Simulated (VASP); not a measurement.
A convergence study with VASP on SiC (zinc blende): one setting is varied, all else stays as given below, so the limit is that of these other settings. The cell's lengths are 1 % over those of the tabulated start and one atom is moved, so it is off equilibrium.

```xyz
2
Lattice="0.0000 2.2018 2.2018 2.2018 0.0000 2.2018 2.2018 2.2018 0.0000" Properties=species:S:1:pos:R:3 pbc="T T T"
Si     0.0000     0.0000     0.0000
C      1.1615     1.1009     1.1009
```

Method: PBE GGA, VASP's PBE PAW potentials (set 64) (plane waves; VASP). The tightest run used: 1000 eV cut-off, 12×12×12 Γ-centred mesh, Gaussian smearing of 0.050 eV, potentials Si C.

The reference is ENCUT = 1000, which took about 40 core-seconds. The timings are rough (shared machines, no repeats); factors under 2 mean little.

Problem. Of the settings ENCUT = 250; ENCUT = 300; ENCUT = 350; ENCUT = 400; ENCUT = 450; ENCUT = 500; ENCUT = 550; ENCUT = 600; ENCUT = 650; ENCUT = 700; ENCUT = 750; ENCUT = 800; ENCUT = 850; ENCUT = 1000, which is the lowest that keeps the difference from the reference in the stress, largest component (GPa) within 0.5 from there on, and what does it cost?

Solution. ENCUT = 450; its cost over the reference is within a factor of 2.
| setting | difference in the stress, largest component (GPa) | cost over the reference |
|---|---|---|
| ENCUT = 250 | 15.60 | about 1/7 |
| ENCUT = 300 | 7.82 | about 1/3 |
| ENCUT = 350 | 3.29 | about 1/3 |
| ENCUT = 400 | 1.07 | within a factor of 2 |
| ENCUT = 450 | 0.14 | within a factor of 2 |
| ENCUT = 500 | 0.05 | about 1/2 |
| ENCUT = 550 | 0.00 | about 1/2 |
| ENCUT = 600 | 0.09 | within a factor of 2 |
| ENCUT = 650 | 0.14 | within a factor of 2 |
| ENCUT = 700 | 0.14 | within a factor of 2 |
| ENCUT = 750 | 0.11 | within a factor of 2 |
| ENCUT = 800 | 0.07 | within a factor of 2 |
| ENCUT = 850 | 0.03 | within a factor of 2 |
| ENCUT = 1000 | 0.00 | reference |

Left out are rungs that failed or repeat a setting and relaxations that didn't move; long series are thinned to 24 rows.

The compound is SiC in the zinc blende structure. The cell was not relaxed at this level, it is distorted from the ideal structure.
